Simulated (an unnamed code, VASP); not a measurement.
# Cross-check of AlGaN2 between VASP and the unnamed code, part 3 of 3

One calculation is typed for both programs; each brings its own data sets. How far apart do they land? The cell is generated by rule, not measured, and may not be a known phase. The cell is taken from a series of runs on this material, whose earlier steps may have relaxed, scaled, displaced or heated it; both programs get it as it stands.

VASP 6.6.1 and the unnamed code.

So far: The starting structure; VASP: zone-centre phonons, PBEsol.

The structure was built from a prototype and need not be the compound's stable phase.

## Step 3: unnamed code: zone-centre phonons, PBEsol

Level of this step: the unnamed code beside VASP: Kohn-Sham DFT, plane waves, PBEsol (unnamed code).

The unnamed code runs on its PAW soft_1 files.

The same cell, functional and mesh now go to the unnamed code, which takes its cutoff from its data sets.

input.yaml

```yaml
crystal:
  lattice:
    - [3.1466299913, 0.0, 0.0]
    - [-1.5733149957, 2.7250615088, 0.0]
    - [0.0, 0.0, 5.0963581492]
  atoms:
    - { symbol: Ga, position: [0.3333333333, 0.6666666667, 0.000872227] }
    - { symbol: "N", position: [0.3333333333, 0.6666666667, 0.3855901505] }
    - { symbol: Al, position: [0.6666666667, 0.3333333333, 0.4985536508] }
    - { symbol: "N", position: [0.6666666667, 0.3333333333, 0.8709839717] }
kpoints:
  mp_grid: { grid: [9, 9, 6] }
hamiltonian:
  xc: pbesol
  pseudopotentials: { kind: paw, paw: { folder: soft_1 }, xc_functional: pbe }
scf:
  occupations: { method: fixed }
output:
  eigenvalues: true
phonons:
  method: dfpt
  dielectric: true
  rigid_motions: translations
```

Launch:

```console
$ dft run input.yaml --threads 8 --pin off --max-ram 20480MiB --backend cpu --events-out ev --progress --plain --runs-dir out
```

Numbers of over 12 decimals in the logs are rounded to 6 here.

The program printed:

```text
Engine: dft, aarch64-unknown-linux-gnu
Pseudopotentials: kind: paw
Pseudopotential: Ga, paw, valence charge 13, recommended cutoff 420 eV (normal), soft_1/Ga.paw
Pseudopotential: N, paw, valence charge 5, recommended cutoff 420 eV (normal), soft_1/N.paw
Pseudopotential: Al, paw, valence charge 3, recommended cutoff 420 eV (normal), soft_1/Al.paw
Functional definition: PBEsol
  exchange = pbesol_x
  correlation = pbesol_c
Crystal: 4 atoms, lattice volume = 43.700 Å³
Basis set: ecut = 420 eV, 845 PW (Γ), exchange–correlation on 48×48×72 points (8 copies of the dense FFT grid, shifted against one another)
Bands: 17, of which v1, the nominal top of the filled ones, is band 13 counted from 1 (12 counted from 0)
Symmetry: 6 space group operations
k-points: 140 of 486 (irreducible under 2 space group operations, time reversal used)
Non-local potential: Ga, projectors of the file, l = 0: 2, l = 1: 2, l = 2: 3, l = 3: 1
Non-local potential: N, projectors of the file, l = 0: 2, l = 1: 2, l = 2: 1
Non-local potential: Al, projectors of the file, l = 0: 2, l = 1: 2, l = 2: 1
PAW form: soft (Blöchl's): semilocal exchange-correlation on the pseudo side does not see the compensation charge
PAW frozen core: Ga, regenerated for the run's functional, and the local potential with it (the file was generated under x = pbe(κ = 0.804, μ = 0.219515), c = pbe(β = 0.066725))
PAW frozen core: N, regenerated for the run's functional, and the local potential with it (the file was generated under x = pbe(κ = 0.804, μ = 0.219515), c = pbe(β = 0.066725))
PAW frozen core: Al, regenerated for the run's functional, and the local potential with it (the file was generated under x = pbe(κ = 0.804, μ = 0.219515), c = pbe(β = 0.066725))
PAW one-centre angular grid: Ga, 590 points (default); XC on 64 Gauss nodes
PAW one-centre angular grid: N, 110 points (default); XC on 64 Gauss nodes
PAW one-centre angular grid: Al, 110 points (default); XC on 64 Gauss nodes
Initial density: superposition of atomic densities (chi_scale 0.1, normalization cell, long waves kept (reshape's long-wave potential 0.13 eV rms))
Initial wavefunctions: pseudopotential atomic-orbital guess
Functional: x = pbesol(κ = 0.804, μ = 0.123457), c = pbesol(β = 0.046)
SCF iter   1: F=—  HF=-5030.639792 eV  |F-HF|=—  |Δ(HF+E_count)|=         —  Δρ=1.19e-1  dr2=6.02e0  ethr=3.10e-3  ⟨swp⟩=4.2  Hψ=9831  notcnv=0  defer=127
preconditioner: auto → none  [insulator: Δε(μ)=3.794 eV  Ē_g=16.423 eV  n_scr=10 (ndim 8)  ℏωp=28.6 eV  f_vac=0.000  ε∞_Penn≈4.0]
SCF iter   2: F=—  HF=-5029.083844 eV  |F-HF|=—  |Δ(HF+E_count)|=    1.56e0  Δρ=6.32e-2  dr2=1.02e0  ethr=3.10e-3  ⟨swp⟩=2.9  Hψ=6115  notcnv=0  defer=267
SCF iter   3: F=—  HF=-5028.809828 eV  |F-HF|=—  |Δ(HF+E_count)|=   2.74e-1  Δρ=2.07e-2  dr2=9.79e-2  ethr=3.10e-3  ⟨swp⟩=2.1  Hψ=4009  notcnv=0  defer=220
SCF iter   4: F=—  HF=-5028.789254 eV  |F-HF|=—  |Δ(HF+E_count)|=   2.06e-2  Δρ=6.67e-3  dr2=1.56e-2  ethr=3.77e-4  ⟨swp⟩=2.0  Hψ=4798  notcnv=0  defer=279
SCF iter   5: F=—  HF=-5028.782127 eV  |F-HF|=—  |Δ(HF+E_count)|=   7.13e-3  Δρ=7.08e-4  dr2=9.98e-5  ethr=5.98e-5  ⟨swp⟩=2.0  Hψ=4439  notcnv=0  defer=280
SCF iter   6: F=—  HF=-5028.782198 eV  |F-HF|=—  |Δ(HF+E_count)|=   7.09e-5  Δρ=4.61e-4  dr2=9.71e-5  ethr=3.84e-7  ⟨swp⟩=2.0  Hψ=4323  notcnv=0  defer=280
SCF iter   7: F=—  HF=-5028.782182 eV  |F-HF|=—  |Δ(HF+E_count)|=   1.60e-5  Δρ=1.67e-4  dr2=1.24e-5  ethr=3.73e-7  ⟨swp⟩=2.5  Hψ=3696  notcnv=0  defer=23
SCF iter   8: F=—  HF=-5028.782179 eV  |F-HF|=—  |Δ(HF+E_count)|=   3.09e-6  Δρ=4.21e-5  dr2=6.08e-7  ethr=4.77e-8  ⟨swp⟩=2.1  Hψ=3192  notcnv=0
SCF iter   9: F=—  HF=-5028.782179 eV  |F-HF|=—  |Δ(HF+E_count)|=   1.73e-7  Δρ=1.21e-5  dr2=2.88e-8  ethr=2.34e-9  ⟨swp⟩=2.1  Hψ=3251  notcnv=0
SCF iter  10: F=—  HF=-5028.782179 eV  |F-HF|=—  |Δ(HF+E_count)|=   6.35e-9  Δρ=1.91e-6  dr2=8.49e-10  ethr=1.11e-10  ⟨swp⟩=2.3  Hψ=4209  notcnv=0
SCF iter  11: F=-5028.782179 eV  HF=-5028.782179 eV  |F-HF|=1.00e-11  |Δ(HF+E_count)|=  1.11e-10  Δρ=2.53e-7  dr2=2.55e-11  ethr=1.00e-12  ⟨swp⟩=6.3  Hψ=13200  notcnv=0
SCF 1 converged in 11 iterations: F = -5028.782179 eV  dr2 = 2.55e-11
  greatest PAW one-centre occupation: 0.996 electrons in one spin orbital (limit 2), on the Ga atom at site 0 (counted from 0), in its partial waves of l = 2
NSCF: frozen V_eff on 4 k-points
DFPT response loops at Γ: preconditioner auto → Resta (q_TF=auto, 2.502 Å⁻¹)  ε∞=4.6 (no band partly filled); β = 1.00, the filter's whole step (`scf.mixing.beta` (0.50) is not read by the response loops at its default; to damp them type it under 1.00, their step now; it binds the ground state too); Broyden in place of MSR1
── the response to a field inside a basis, on 10×10×6 k-points: an SCF that follows is theirs, and a resumed run solves both again ──
Bands: 14, of which v1, the nominal top of the filled ones, is band 13 counted from 1 (12 counted from 0)
k-points: 165 of 600 (irreducible under 2 space group operations, time reversal used)
Initial density: handed on by an earlier stage of this run
Initial wavefunctions: pseudopotential atomic-orbital guess (no wavefunctions were taken with the density)
Eigensolver: Dense (165 Hₖ)
SCF iter   1: F=—  HF=-5028.782385 eV  |F-HF|=—  |Δ(HF+E_count)|=         —  Δρ=3.07e-4  dr2=9.61e-6  ethr=1.00e-1
preconditioner: auto → none  [insulator: Δε(μ)=3.198 eV  Ē_g=13.655 eV  n_scr=10 (ndim 8)  ℏωp=28.6 eV  f_vac=0.000  ε∞_Penn≈5.4]
SCF iter   2: F=—  HF=-5028.782386 eV  |F-HF|=—  |Δ(HF+E_count)|=   1.05e-6  Δρ=1.85e-4  dr2=4.86e-6  ethr=3.69e-8
SCF iter   3: F=—  HF=-5028.782388 eV  |F-HF|=—  |Δ(HF+E_count)|=   2.06e-6  Δρ=6.41e-5  dr2=1.76e-6  ethr=1.87e-8
SCF iter   4: F=-5028.782387 eV  HF=-5028.782387 eV  |F-HF|=1.75e-8  |Δ(HF+E_count)|=   1.01e-6  Δρ=9.16e-6  dr2=3.08e-8  ethr=6.75e-9
SCF 1 converged in 4 iterations: F = -5028.782387 eV  dr2 = 3.08e-8
  greatest PAW one-centre occupation: 0.995 electrons in one spin orbital (limit 2), on the Ga atom at site 0 (counted from 0), in its partial waves of l = 2
DFPT response loops at Γ: preconditioner auto → Resta (q_TF=auto, 2.502 Å⁻¹)  ε∞=4.3 (no band partly filled); β = 1.00, the filter's whole step (`scf.mixing.beta` (0.50) is not read by the response loops at its default; to damp them type it under 1.00, their step now; it binds the ground state too); Broyden in place of MSR1
WARN: field response: ε∞ stands inside a basis, on 10×10×6 points; the force constants stand on the 9×9×6 k-mesh, whose period is 13.96 times the interband length at k = (0.0000, 0.0000, 0.0000), direct gap 2.819 eV, under 14: take them and everything formed from them as unconverged, and compare with a denser kpoints.mp_grid
SCF converged after 11 iterations
Free energy (F): -5028.782179 eV
Harris-Foulkes:  -5028.782179 eV  (|F-HF|=1.00e-11)
Internal energy: -5028.782179 eV  (E = F + TS)
E sigma→0 (E₀):  -5028.782179 eV
Fermi energy:    8.404951 eV
--- Per-component energies (eV) ---
  E_band       = -1.151471
  E_kinetic    = 396.398263
  E_local      = -2011.146589  (includes V_loc(G=0)·N_el)
  E_nonlocal   = -8.887257
  E_hartree    = 1159.951107
  E_xc         = -219.301749
  E_vxc        = -237.171576  (∫ρ·V_xc dr)
  E_paw        = -2660.625660  (= ΣΔE_a)
  E_vpaw       = -460.248003  (= ΣTr[D̂ρ^β])
  E_aug_tail   = 0.001562  (compensation charges beyond the density's cutoff)
  E_ewald      = -1686.110173
  E_core_change = 0.938316  (= ΣΔE_core)
  E_smearing   = -0.000000  (= −TS)
  E_closure    = 0.000000  (closes the sum)
  Σ components = -5028.782179   (vs F -5028.782179, Δ=0.00e0)
--- Band table (eV; the first three rows and the last of 140) ---
  k-point 0: bands = [... 9 lower, 7.2962, 8.2966, 8.4050, 8.4050, 11.2235, 13.8556, 18.0304, 18.8535]
  k-point 1: bands = [... 9 lower, 7.3381, 7.6293, 8.3596, 8.3596, 11.7795, 13.9195, 17.8557, 18.8275]
  k-point 2: bands = [... 9 lower, 7.4359, 7.4359, 8.2551, 8.2551, 12.7231, 14.0149, 17.4952, 18.3962]
  k-point 139: bands = [... 9 lower, 5.5511, 5.6372, 6.8153, 7.0402, 14.1760, 14.5783, 16.6971, 17.2354]
--- Phonons (Γ-DFPT): 8 representative perturbations + reference, on 140 of 486 k-points (Σ response iterations 25) ---
  k mesh reduced under 2 symmetry operations, with k and −k counted as one. Each operation leaves every solved perturbation unchanged. A smaller set is not considered because the run solves the response to a homogeneous field
  ASR residual: 2.333e-4 → 0.000e0 eV/Å²; symmetrization residual: 2.028e-4 eV/Å²
  ASR residual per site (eV/Å²): 1.88e-4 1.92e-4 2.33e-4 1.70e-4
  Γ frequencies (cm⁻¹): 0.00 0.00 0.00 181.20 181.20 414.14 562.04 562.04 589.32 637.42 637.42 697.98
  ε∞ (high-frequency dielectric tensor):
        5.107832    -0.000000    -0.000000
       -0.000000     5.107832    -0.000000
       -0.000000    -0.000000     5.278537
  ε⁰ (static dielectric tensor: ions relaxed, cell fixed):
        9.103159    -0.000000    -0.000000
       -0.000000     9.103159    -0.000000
       -0.000000    -0.000000    10.274122
  ε⁰ − ε∞ (ionic part):
        3.995326    -0.000000    -0.000000
       -0.000000     3.995326    -0.000000
       -0.000000    -0.000000     4.995585
  softest optical mode at Γ: 181.20 cm⁻¹; the repairs (sum rule, projections) moved no ω² at Γ by more than (7.14 cm⁻¹)²
  Born effective charges Z* (e; rows j = field, columns β = displacement):
    site 0:
         2.61381    0.00000   -0.00000
        -0.00000    2.61381   -0.00000
        -0.00000   -0.00000    2.58571
    site 1:
        -2.47221    0.00000    0.00000
         0.00000   -2.47221    0.00000
         0.00000    0.00000   -2.72651
    site 2:
         2.50942   -0.00000   -0.00000
        -0.00000    2.50942   -0.00000
        -0.00000   -0.00000    2.82862
    site 3:
        -2.65102   -0.00000    0.00000
         0.00000   -2.65102    0.00000
         0.00000    0.00000   -2.68782
  Z* charge neutrality: 2.439e-3 e pre-enforcement
  solved inside a basis spanned on kpoints, on 10×10×6 k-points, its susceptibility summed on 14×14×8: ε∞ is read to err by 1.6e-2, Z* by 1.5e-2 e (field_mesh: kpoints solves on kpoints); Z* is corrected for what the basis lacks
  optical modes at Γ without the LO–TO term, one row a degenerate level:
      ω (cm⁻¹)  modes    IR ((D/Å)²/amu)
        181.20      2             0.0382
        414.14      1             2.6132
        562.04      2            26.2419
[...]
optical modes at Γ + LO–TO along q̂ = [1.0000, 0.0000, 0.0000]:
      ω (cm⁻¹)  modes    IR ((D/Å)²/amu)
[...]
optical modes at Γ + LO–TO along q̂ = [0.0000, 1.0000, 0.0000]:
      ω (cm⁻¹)  modes    IR ((D/Å)²/amu)
[...]
697.98      1             1.1423
        807.68      1            28.6209
  optical modes at Γ + LO–TO along q̂ = [0.0000, 0.0000, 1.0000]:
      ω (cm⁻¹)  modes    IR ((D/Å)²/amu)
        181.20      2             0.0382
        424.94      1             0.3554
        562.04      2            26.2419
        637.42      2            32.2948
        691.43      1             0.7530
        808.88      1            32.0887
```

Wall time 38 s (8 threads of Arm Neoverse V1, shared host); peak memory 1 GiB.

Reading the cycles: dr2 is the Hartree energy of the density residual (eV), the measure of convergence; HF is the Harris–Foulkes estimate of the energy, which meets the free energy F at convergence.

## Step 4: Differences

Known differences besides the potentials themselves: fixed occupations in the unnamed code, narrow Gaussian smearing in VASP; VASP's response is taken on the typed mesh, the unnamed code refines its own for the field response alone; the cutoff is 420 eV in the unnamed code and 600 eV in VASP; the unnamed code makes its cores anew for this functional, VASP keeps those of its PBE data sets. Total energies have different zeros and are not compared.

Compared:

| quantity | unnamed code | VASP | difference |
| --- | --- | --- | --- |
| ε∞ xx | 5.11 | 5.09 | +0.37 % |
| ε∞ yy | 5.11 | 5.09 | +0.37 % |
| ε∞ zz | 5.28 | 5.25 | +0.58 % |
| Born charge of Ga1 (mean of the diagonal) (e) | 2.60 | 2.60 | 0.00 |
| Born charge of N2 (mean of the diagonal) (e) | -2.56 | -2.54 | -0.01 |
| Born charge of Al4 (mean of the diagonal) (e) | 2.62 | 2.60 | +0.02 |
| optical mode 1 to 2 (cm⁻¹) | 181.2 | 181.6 | -0.21 % |
| optical mode 3 (cm⁻¹) | 414.1 | 413.4 | +0.17 % |
| optical mode 4 to 5 (cm⁻¹) | 562.0 | 558.8 | +0.57 % |
| optical mode 6 (cm⁻¹) | 589.3 | 589.9 | -0.10 % |
| optical mode 7 to 8 (cm⁻¹) | 637.4 | 640.2 | -0.43 % |
| optical mode 9 (cm⁻¹) | 698.0 | 699.1 | -0.15 % |

Modes are paired by rising frequency, not by their patterns, so a pair may set unlike modes beside each other; they are those without the splitting of longitudinal modes.

## Step 5: Results

| Item | Value |
| --- | --- |
| r.m.s. difference of the optical zone-centre modes, each program's sorted by frequency (zone-centre phonons, PBEsol) | 2.1 cm⁻¹ |
| difference in ε∞ zz (zone-centre phonons, PBEsol) | +0.6 % |

In words: The r.m.s. difference of the optical zone-centre modes, each program's sorted by frequency is 2.1 cm⁻¹ (zone-centre phonons, PBEsol). Among the rows given in per cent, the largest difference of the zone-centre phonons, PBEsol pair is in ε∞ zz, +0.6 %. How closely two codes agree says nothing of how well the functional describes the real material.

[Lines on the potential files, build, host, timing and source positions are cut from VASP's logs without a mark.]

[Logs are printed without paths, hosts, clocks, repeated set-up lines and the standing remarks that a program may print on its own settings, such as how far it seeks lower states.]

[Hosts, paths, dates, database ids (printed as entryN), source tags and the programs' standing remarks are cut or masked in the printed files.]

[VASP runs that did not converge can be left out without a line of their own.]
